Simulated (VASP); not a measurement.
# PdS2 (P1) in VASP: notebook

Runs on PdS2. Level: PBE. Tasks: single point.

Everything below comes from runs of VASP 6.6.1. Logs are shortened: lines on timing, memory, paths and dates and some standing lists are left out, and cuts for length are marked.

**1. The cell of the first run**

The typed cell holds 24 atoms: a = 8.423 Å, b = 8.423 Å, c = 8.423 Å, α = 60.00°, β = 60.00°, γ = 60.00°.

**2. Single point, PBE**

INCAR

```
SYSTEM = PdS2
  PREC = Accurate
  ENCUT = 400
  EDIFF = 1E-6
  ISMEAR = -1
  SIGMA = 0.112
  LREAL = .False.
  LASPH = .True.
  NELM = 120
  ALGO = Normal
  ISIF = 2
  LWAVE = .False.
  LCHARG = .True.
  GGA = PE
  LELF = .True.
  LVHAR = .True.
  NBANDS = 106
  GGA_COMPAT = .False.
```

KPOINTS

```
Automatic mesh
0
Gamma
  2 2 2
  0 0 0
```

POSCAR

```
PdS2
1.0
    0.0000000000      5.9559850373      5.9559850373
    5.9559850373      0.0000000000      5.9559850373
    5.9559850373      5.9559850373      0.0000000000
Pd S
8 16
Direct
   -0.0173605204      0.0009239446     -0.0279485256
    0.0458144200     -0.0165754278      0.5028503230
   -0.0061683332      0.5011712557     -0.0061139341
   -0.0142534777      0.4828130833      0.5154311975
    0.4690732906      0.0622485614     -0.0010648952
    0.4741626250      0.0123795643      0.5425529916
    0.4684587826      0.5121863942      0.0247106900
    0.5345198116      0.4606136488      0.5188182946
    0.0864098041      0.1397274330      0.0875594040
    0.4545676295      0.3672608286      0.3507560860
    0.1436292225      0.1502657402      0.6227662556
    0.3530374886      0.3978928733      0.8598236846
    0.1324915182      0.6016202992      0.1486107662
    0.3833349959      0.8695719461      0.3330151919
    0.1121377062      0.6719539211      0.5523988861
    0.3441511332      0.8682674600      0.8690401281
    0.5739332753      0.0847992392      0.1923706982
    0.9154378270      0.3442513685      0.3692939096
    0.6426571719      0.1199921584      0.6189260848
    0.9184921496      0.3472215741      0.8645311343
    0.6698631671      0.6193937656      0.0342964260
    0.9094902801      0.8767501039      0.3835621624
    0.6377145806      0.6217417399      0.5988194191
    0.8745257027      0.8669724601      0.8844073595
```

Potentials or basis: VASP PAW PBE potentials, release 64 (Pd, S).

Started as:

```console
$ cat potpaw_PBE.64/Pd/POTCAR potpaw_PBE.64/S/POTCAR > POTCAR
$ mpirun -np 1 vasp_std > vasp.out
```

OUTCAR:

```text
SYSTEM = PdS2
   PREC = Accurate
   ENCUT = 400
   EDIFF = 1E-6
   ISMEAR = -1
   LREAL = .False.
   LASPH = .True.
   NELM = 120
   ISIF = 2
   GGA = PE

 ion  position               nearest neighbor table
   1  0.983  0.001  0.972-  24 2.28  20 2.43   9 2.47  11 2.47  16 2.49  13 2.78  17 2.88  22 2.89

   2  0.046  0.983  0.503-  15 2.25  14 2.37  18 2.49  22 2.49  24 2.65  11 2.66  19 2.78   9 2.96

   3  0.994  0.501  0.994-  21 2.29  12 2.47  20 2.49   9 2.52  24 2.52  18 2.61  13 2.72  15 3.04

   4  0.986  0.483  0.515-  11 2.32  23 2.41  20 2.43  18 2.47  15 2.51  13 2.53  22 2.75
   5  0.469  0.062  0.999-  17 2.32  12 2.32  14 2.38  19 2.66   9 2.71  24 2.82  16 3.10
   6  0.474  0.012  0.543-  16 2.28  11 2.29  17 2.45  19 2.46  10 2.55  23 2.74  22 3.00  14 3.09

   7  0.468  0.512  0.025-  13 2.32  21 2.33  10 2.35  16 2.47  12 2.72  23 2.94  17 2.95  20 3.10

   8  0.535  0.461  0.519-  19 2.35  10 2.38  23 2.39  12 2.40  18 2.62  14 2.86  15 3.01
   9  0.086  0.140  0.088-  20 2.34   1 2.47   3 2.52   5 2.71  22 2.72   2 2.96
  10  0.455  0.367  0.351-   7 2.35   8 2.38   6 2.55  19 2.74
  11  0.144  0.150  0.623-   6 2.29   4 2.32   1 2.47  20 2.62   2 2.66  16 2.71
  12  0.353  0.398  0.860-   5 2.32   8 2.40   3 2.47   7 2.72
  13  0.132  0.602  0.149-   7 2.32   4 2.53   3 2.72   1 2.78
  14  0.383  0.870  0.333-   2 2.37   5 2.38  17 2.48   8 2.86   6 3.09
  15  0.112  0.672  0.552-  22 2.22   2 2.25   4 2.51   8 3.01   3 3.04
  16  0.344  0.868  0.869-   6 2.28   7 2.47   1 2.49  11 2.71   5 3.10
  17  0.574  0.085  0.192-   5 2.32   6 2.45  14 2.48   1 2.88   7 2.95
  18  0.915  0.344  0.369-   4 2.47   2 2.49   3 2.61   8 2.62
  19  0.643  0.120  0.619-   8 2.35   6 2.46   5 2.66  10 2.74   2 2.78
  20  0.918  0.347  0.865-   9 2.34   1 2.43   4 2.43   3 2.49  11 2.62  21 2.68   7 3.10
  21  0.670  0.619  0.034-   3 2.29   7 2.33  20 2.68  24 2.77
  22  0.909  0.877  0.384-  15 2.22   2 2.49   9 2.72   4 2.75   1 2.89   6 3.00
  23  0.638  0.622  0.599-   8 2.39   4 2.41   6 2.74   7 2.94
  24  0.875  0.867  0.884-   1 2.28   3 2.52   2 2.65  21 2.77   5 2.82

  LATTYP: Found a face centered cubic cell.
 ALAT       =    11.9119700746

  Lattice vectors:

 A1 = (   0.0000000000,   5.9559850373,   5.9559850373)
 A2 = (   5.9559850373,   0.0000000000,   5.9559850373)
 A3 = (   5.9559850373,   5.9559850373,   0.0000000000)

Analysis of symmetry for initial positions (statically):
=====================================================================
 Subroutine PRICEL returns:
 Original cell was already a primitive cell.

 Routine SETGRP: Setting up the symmetry group for a
 face centered cubic supercell.

 Subroutine GETGRP returns: Found  1 space group operations
 (whereof  1 operations were pure point group operations)
 out of a pool of 48 trial point group operations.

The static configuration has the point symmetry C_1 .

Analysis of symmetry for dynamics (positions and initial velocities):
=====================================================================
 Subroutine PRICEL returns:
 Original cell was already a primitive cell.

 Routine SETGRP: Setting up the symmetry group for a
 face centered cubic supercell.

 Subroutine GETGRP returns: Found  1 space group operations
 (whereof  1 operations were pure point group operations)
 out of a pool of 48 trial point group operations.

The dynamic configuration has the point symmetry C_1 .

 Subroutine INISYM returns: Found  1 space group operations
 (whereof  1 operations are pure point group operations),
 and found     1 'primitive' translations

----------------------------------------------------------------------------------------

                                     Primitive cell

  volume of cell :     422.5623

  direct lattice vectors                    reciprocal lattice vectors
     0.000000000  5.955985037  5.955985037    -0.083949170  0.083949170  0.083949170
     5.955985037  0.000000000  5.955985037     0.083949170 -0.083949170  0.083949170
     5.955985037  5.955985037  0.000000000     0.083949170  0.083949170 -0.083949170

  length of vectors
     8.423034817  8.423034817  8.423034817     0.145404228  0.145404228  0.145404228

  position of ions in fractional coordinates (direct lattice)
     0.982639480  0.000923945  0.972051474
     0.045814420  0.983424572  0.502850323
     0.993831667  0.501171256  0.993886066
     0.985746522  0.482813083  0.515431197
     0.469073291  0.062248561  0.998935105
     0.474162625  0.012379564  0.542552992
[... 16 lines left out ...]
     0.637714581  0.621741740  0.598819419
     0.874525703  0.866972460  0.884407360

  ion indices of the primitive-cell ions
   primitive index   ion index
                 1           1
                 2           2
                 3           3
                 4           4
                 5           5
                 6           6
[... 16 lines left out ...]
                23          23
                24          24

----------------------------------------------------------------------------------------

 KPOINTS: Automatic mesh

Automatic generation of k-mesh.
 Grid dimensions read from file:
 generate k-points for:    2    2    2

 Generating k-lattice:

  Cartesian coordinates                     Fractional coordinates (reciprocal lattice)
    -0.041974585  0.041974585  0.041974585     0.500000000  0.000000000  0.000000000
     0.041974585 -0.041974585  0.041974585     0.000000000  0.500000000  0.000000000
     0.041974585  0.041974585 -0.041974585     0.000000000  0.000000000  0.500000000

  Length of vectors
     0.072702114  0.072702114  0.072702114

  Shift w.r.t. Gamma in fractional coordinates (k-lattice)
     0.000000000  0.000000000  0.000000000

 Subroutine IBZKPT returns following result:
 ===========================================

 Found      8 irreducible k-points:

 Following reciprocal coordinates:
            Coordinates               Weight
  0.000000  0.000000  0.000000      1.000000
  0.500000  0.000000  0.000000      1.000000
  0.000000  0.500000  0.000000      1.000000
  0.000000  0.000000  0.500000      1.000000
  0.500000  0.500000  0.500000      1.000000
  0.500000  0.500000  0.000000      1.000000
  0.000000  0.500000  0.500000      1.000000
  0.500000  0.000000  0.500000      1.000000
   k-points           NKPTS =      8   k-points in BZ     NKDIM =      8   number of bands    NBANDS=    106
   number of dos      NEDOS =    301   number of ions     NIONS =     24
   total plane-waves  NPLWV = 175616
   dimension x,y,z NGX =    56 NGY =   56 NGZ =   56
   dimension x,y,z NGXF=   112 NGYF=  112 NGZF=  112
   ions per type =               8  16
   NGX,Y,Z   is equivalent  to a cutoff of  11.05, 11.05, 11.05 a.u.
   NGXF,Y,Z  is equivalent  to a cutoff of  22.11, 22.11, 22.11 a.u.
 SYSTEM =  PdS2
   PREC   = accura    normal or accurate (medium, high low for compatibility)
   ISTART =      0    job   : 0-new  1-cont  2-samecut
   ICHARG =      2    charge: 1-file 2-atom 10-const
   ISPIN  =      1    spin polarized calculation?
   LNONCOLLINEAR =      F non collinear calculations
   LSORBIT =      F    spin-orbit coupling
   LASPH  =      T    aspherical Exc in radial PAW
   ENCUT  =  400.0 eV  29.40 Ry    5.42 a.u.  13.74 13.74 13.74*2*pi/ulx,y,z
   NELM   =    120;   NELMIN=  2; NELMDL= -5     # of ELM steps
   EDIFF  = 0.1E-05   stopping-criterion for ELM
   LREAL  =      F    real-space projection
   EDIFFG = 0.1E-04   stopping-criterion for IOM
   NSW    =      0    number of steps for IOM
   IBRION =     -1    ionic relax: 0-MD 1-quasi-New 2-CG
   NFREE  =      0    steps in history (QN), initial steepest desc. (CG)
   ISIF   =      2    stress and relaxation
   ISYM   =      2    0-nonsym 1-usesym 2-fastsym
   POTIM  = 0.5000    time-step for ionic-motion
   TEBEG  =    0.0;   TEEND  =   0.0 temperature during run
   PSTRESS=    0.0 pullay stress
   NELECT =     176.0000    total number of electrons
   NUPDOWN=      -1.0000    fix difference up-down
   EMIN   =  10.00;   EMAX   =-10.00  energy-range for DOS
   EFERMI =   0.00;   METHOD = LEGACY
   ISMEAR =    -1;   SIGMA  =   0.11  broadening in eV -4-tet -1-fermi 0-gaus
   EFERMI_NEDOS =   21; number of points for ismear=-14 and -15
   IALGO  =     38    algorithm
   IMIX   =      4    mixing-type and parameters
     AMIX     =   0.40;   BMIX     =  1.00
     AMIX_MAG =   1.60;   BMIX_MAG =  1.00
  volume/ion in A,a.u.               =      17.61       118.82
  Fermi-wavevector in a.u.,A,eV,Ry     =   1.222594  2.310367 20.337106  1.494735
  Thomas-Fermi vector in A             =   2.357735
   LORBIT       =      0    0 simple, 1 ext, 2 COOP (PROOUT), +10 PAW based schemes
   GGA     = PE    functional components
   LHFCALC =     F    Hartree Fock is set to
   AEXX    =    0.0000 exact exchange contribution
   IVDW    =     0    specifies the selected vdW correction
   LEPSILON=     F    determine dielectric tensor
   LRPA    =     F    only Hartree local field effects (RPA)
 non-spin polarized calculation
  energy-cutoff  :      400.00
  volume of cell :      422.56
 maximum number of plane-waves:      7727
 NGX is ok and might be reduce to    56
   NGX = 27   NGY = 27   NGZ = 27

 number of electron     175.9999997 magnetization

 Free energy of the ion-electron system (eV)
  ---------------------------------------------------
  ext. energy  EPLUGINS =         0.00000000
  ---------------------------------------------------
  free energy    TOTEN  =      -101.32576845 eV

  energy without entropy =     -100.63144011  energy(sigma->0) =     -100.97860428

 E-fermi :   7.0414     XC(G=0): -10.8077

 val. band max:        7.0196219236   @ k =   0.5000   0.0000   0.5000
 cond. band min:       7.0567404766   @ k =   0.5000   0.5000   0.5000
 fundamental gap:      0.0371185530
 Fermi energy:         7.0414388400

 k-point     1 :       0.0000    0.0000    0.0000
  band No.  band energies     occupation
      1      -8.9017      2.00000
      2      -8.1416      2.00000
      3      -7.5166      2.00000
      4      -7.1391      2.00000
      5      -6.9582      2.00000
      6      -6.6653      2.00000
[... 813 lines left out ...]
     99       8.4163      0.00001
    100       8.5122      0.00000
 [bands above 100 left out]

------------------------ aborting loop because EDIFF is reached ----------------------------------------

  FORCE on cell =-STRESS in cart. coord.  units (eV):
  Direction    XX          YY          ZZ          XY          YZ          ZX
  --------------------------------------------------------------------------------------
  -------------------------------------------------------------------------------------
  Total       17.4707636     13.6246228     15.4746874      1.2793588     -0.0045288      1.0695293
  in kB       66.2417321     51.6587961     58.6734568      4.8507863     -0.0171713      4.0552018
  external PRESSURE =      58.8579950 kB  Pullay stress =       0.0000000 kB

 VOLUME and BASIS-vectors are now :
 -----------------------------------------------------------------------------
  energy-cutoff  :      400.00
  volume of cell :      422.56
      direct lattice vectors                 reciprocal lattice vectors
     0.000000000  5.955985037  5.955985037    -0.083949170  0.083949170  0.083949170
     5.955985037  0.000000000  5.955985037     0.083949170 -0.083949170  0.083949170
     5.955985037  5.955985037  0.000000000     0.083949170  0.083949170 -0.083949170

 POSITION                                       TOTAL-FORCE (eV/Angst)
 -----------------------------------------------------------------------------------
      5.79503     11.64211      5.85809         0.363243      0.952674     -0.322634
      8.85223      3.26784      6.13013         1.396487     -0.768990      0.493910
      8.90454     11.83882      8.90422        -0.185720      0.660041      0.402505
      5.94553      8.94099      8.74672        -0.266760     -1.040729      0.542655
      6.32039      8.74344      3.16455        -1.124881     -0.245248     -0.457456
      3.30517      6.05554      2.89784        -0.945384      0.069962      1.013498
[... 16 lines left out ...]
      7.26964      7.36478      7.50130         0.438743      0.230582     -0.219171
     10.43119     10.47618     10.37234        -0.373237     -0.611084     -0.185873
 -----------------------------------------------------------------------------------
    total drift:                               -0.000612      0.000236     -0.000347

  FREE ENERGIE OF THE ION-ELECTRON SYSTEM (eV)
  ---------------------------------------------------
  free  energy   TOTEN  =      -101.3257684538 eV

  energy  without entropy=     -100.6314401091  energy(sigma->0) =     -100.97860428
```

It took 11 min on 1 thread of Oxide Virtual Turin-like, shared host; peak memory 0.45 GiB.

Results:

```
Free energy            : -101.3258 eV
Pressure               : 5.9 GPa
Largest force          : 1.669 eV/Å
Band gap on the k mesh : zero (bands 88 and 89 overlap by 0.09 eV)
```

Forces in eV/Å, atoms in the order of the input:
```
Pd   0.363  0.953 -0.323
Pd   1.396 -0.769  0.494
Pd  -0.186  0.660  0.403
Pd  -0.267 -1.041  0.543
Pd  -1.125 -0.245 -0.457
Pd  -0.945  0.070  1.013
Pd  -0.607 -0.416  0.189
Pd   0.082 -0.107  0.816
S    0.237 -0.352  0.272
S   -0.064  0.319 -0.341
S   -0.571 -0.143 -0.729
S    0.147 -0.142  0.353
S    0.081 -0.305 -0.423
S   -0.165  0.289  0.341
S   -0.605 -0.181 -0.546
S    0.048  0.754 -0.331
S   -0.130  0.175  0.181
S    0.366 -0.382  0.135
S    0.518  0.571 -0.424
S    0.658 -0.005 -0.358
S    0.925 -0.351  0.005
S   -0.224  1.028 -0.408
S    0.439  0.231 -0.219
S   -0.373 -0.611 -0.186
```

Stress tensor (GPa, compression positive):
```
6.62 0.49 0.41
0.49 5.17 0.00
0.41 0.00 5.87
```

Levels at points of the mesh, in eV from the Fermi level:
| k point | band 85 | band 86 | band 87 | band 88 | band 89 | band 90 | band 91 | band 92 |
| --- | --- | --- | --- | --- | --- | --- | --- | --- |
| (0.00, 0.00, 0.00) | -0.26 | -0.16 | -0.15 | 0.02 | 0.19 | 0.27 | 0.34 | 0.40 |
| (0.50, 0.00, 0.00) | -0.31 | -0.23 | -0.18 | -0.06 | -0.04 | 0.07 | 0.29 | 0.34 |
| (0.00, 0.50, 0.00) | -0.41 | -0.27 | -0.15 | -0.04 | 0.04 | 0.20 | 0.30 | 0.37 |
| (0.00, 0.00, 0.50) | -0.44 | -0.33 | -0.27 | -0.14 | 0.08 | 0.12 | 0.21 | 0.30 |
| (0.50, 0.50, 0.50) | -0.37 | -0.25 | -0.10 | -0.02 | 0.02 | 0.09 | 0.20 | 0.31 |
| (0.50, 0.50, 0.00) | -0.75 | -0.45 | -0.18 | 0.05 | 0.09 | 0.18 | 0.35 | 0.46 |
| (0.00, 0.50, 0.50) | -0.77 | -0.48 | -0.20 | -0.09 | 0.07 | 0.33 | 0.35 | 0.41 |
| (0.50, 0.00, 0.50) | -0.70 | -0.59 | -0.37 | -0.02 | 0.06 | 0.20 | 0.25 | 0.43 |

Caveat: the k points lie up to 0.46 Å⁻¹ apart; the atoms stand as in a frame of molecular dynamics; the structure was generated, so it needn't be the stable form of PdS2; forces of over 1 eV/Å act on the atoms, so gaps and moduli don't describe the material at rest.

**3. Single point, PBE**

INCAR

```
PREC = Accurate
ENCUT = 400
EDIFF = 1E-6
ISMEAR = -1
SIGMA = 0.112
LREAL = F
LASPH = T
NELM = 120
ALGO = Normal
ISIF = 2
LWAVE = F
LCHARG = F
GGA = PE
NBANDS = 106
GGA_COMPAT = F
```

KPOINTS

```
regular mesh
0
Gamma
  2 2 2
```

POSCAR

```
PdS2
1.0
    0.0000000000      5.9559850373      5.9559850373
    5.9559850373      0.0000000000      5.9559850373
    5.9559850373      5.9559850373      0.0000000000
Pd S
8 16
Direct
    0.0155188436      0.0001818339     -0.0183645525
   -0.0006270164      0.0022819903      0.5076326554
   -0.0135540972      0.5094468809     -0.0075141223
   -0.0043549471      0.4990059547      0.4950828421
    0.5102300427     -0.0037242370      0.0093807321
    0.5191440174      0.0056670727      0.4886666071
    0.5015678316      0.4952679501      0.0025648990
    0.4876631627      0.5060011872      0.4940300356
    0.1289722851      0.1319006000      0.1250584069
    0.3738563791      0.3778511843      0.3780353688
    0.1206148933      0.1358405864      0.6390651548
    0.3895046723      0.3695981414      0.8890752691
    0.0993269789      0.6311654540      0.1321568129
    0.3600388494      0.8715691808      0.3947724827
    0.1182848002      0.6409640850      0.5966068547
    0.3666087954      0.8526382233      0.8950582425
    0.6204455647      0.1471330929      0.1248942862
    0.8676834256      0.3877686874      0.3759724858
    0.6401318969      0.1142939406      0.6290030913
    0.8794541906      0.3502864744      0.8885254021
    0.6023209389      0.6178825966      0.1497915952
    0.8743027337      0.8924317248      0.3878930161
    0.6297833149      0.5985382733      0.6433051756
    0.8710715302      0.8845116244      0.8643033802
```

Potentials or basis: VASP PAW PBE potentials, release 64 (Pd, S).

Started as:

```console
$ cat potpaw_PBE.64/Pd/POTCAR potpaw_PBE.64/S/POTCAR > POTCAR
$ mpirun -np 1 vasp_std > vasp.out
```

It took 13 min on 1 thread of Oxide Virtual Turin-like, shared host; peak memory 0.46 GiB.

It converged, with:

```
Free energy            : -102.2753 eV
Pressure               : 2.2 GPa
Largest force          : 1.025 eV/Å
Band gap on the k mesh : zero (bands 88 and 89 overlap by 0.15 eV)
```

Forces on the atoms (eV/Å):
```
Pd   0.309  0.552 -0.447
Pd  -0.030 -0.240  0.366
Pd  -0.008  0.443 -0.175
Pd   0.025  0.042  0.108
Pd   0.150 -0.415 -0.105
Pd   0.132 -0.167 -0.275
Pd   0.457 -0.166  0.311
Pd   0.380  0.597 -0.172
S   -0.054 -0.054  0.407
S   -0.016  0.061 -0.370
S   -0.648 -0.101  0.319
S   -0.373 -0.674 -0.385
S    0.029 -0.351 -0.060
S    0.131  0.268  0.695
S    0.012  0.598 -0.389
S   -0.185  0.015  0.365
S   -0.395  0.535 -0.769
S   -0.086 -0.072  0.237
S    0.171 -0.183 -0.381
S    0.480  0.070  0.724
S   -0.435 -0.350  0.859
S   -0.325 -0.425 -0.528
S    0.189 -0.345  0.285
S    0.088  0.360 -0.623
```

Stress tensor (GPa, compression positive):
```
 2.35 -0.09 -0.25
-0.09  2.26 -0.03
-0.25 -0.03  1.98
```

Levels at points of the mesh, in eV from the Fermi level:
```csv
k point,band 84,band 85,band 86,band 87,band 88,band 89,band 90,band 91
"(0.00, 0.00, 0.00)",-0.75,-0.05,0.01,0.03,0.11,0.14,0.21,0.26
"(0.50, 0.00, 0.00)",-0.42,-0.40,-0.36,-0.30,-0.28,0.03,0.06,0.14
"(0.00, 0.50, 0.00)",-0.48,-0.42,-0.33,-0.29,-0.17,0.01,0.06,0.18
"(0.00, 0.00, 0.50)",-0.44,-0.39,-0.30,-0.27,-0.16,-0.02,0.06,0.14
"(0.50, 0.50, 0.50)",-0.42,-0.40,-0.38,-0.31,-0.26,0.04,0.10,0.15
"(0.50, 0.50, 0.00)",-1.05,-1.03,-0.90,-0.02,0.04,0.17,0.24,0.30
"(0.00, 0.50, 0.50)",-1.04,-0.98,-0.88,0.01,0.09,0.17,0.21,0.29
"(0.50, 0.00, 0.50)",-1.04,-0.94,-0.88,-0.05,0.12,0.13,0.19,0.29
```

Caveat: the k points lie up to 0.46 Å⁻¹ apart; the atoms stand as in a frame of molecular dynamics; the structure was generated, so it needn't be the stable form of PdS2; forces of over 1 eV/Å act on the atoms, so gaps and moduli don't describe the material at rest.

The gap in the log of VASP goes by the Fermi energy; the results here count the filled bands.